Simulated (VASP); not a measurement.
Calculation: r2SCAN meta-GGA, VASP's PBE PAW potentials (set 64) (plane waves; VASP). Each cell was relaxed at this level, without spin-orbit coupling.

Which of these comes out without a gap?
A. YN, Fm-3m (225)
B. Bi, R-3m (166)
C. ZnF2, P4_2/mnm (136)
D. KI, Fm-3m (225)

B, Bi, R-3m (166). The others have gaps of 4.21 eV (ZnF2, P4_2/mnm (136)), 0.60 eV (YN, Fm-3m (225)), 4.57 eV (KI, Fm-3m (225)).
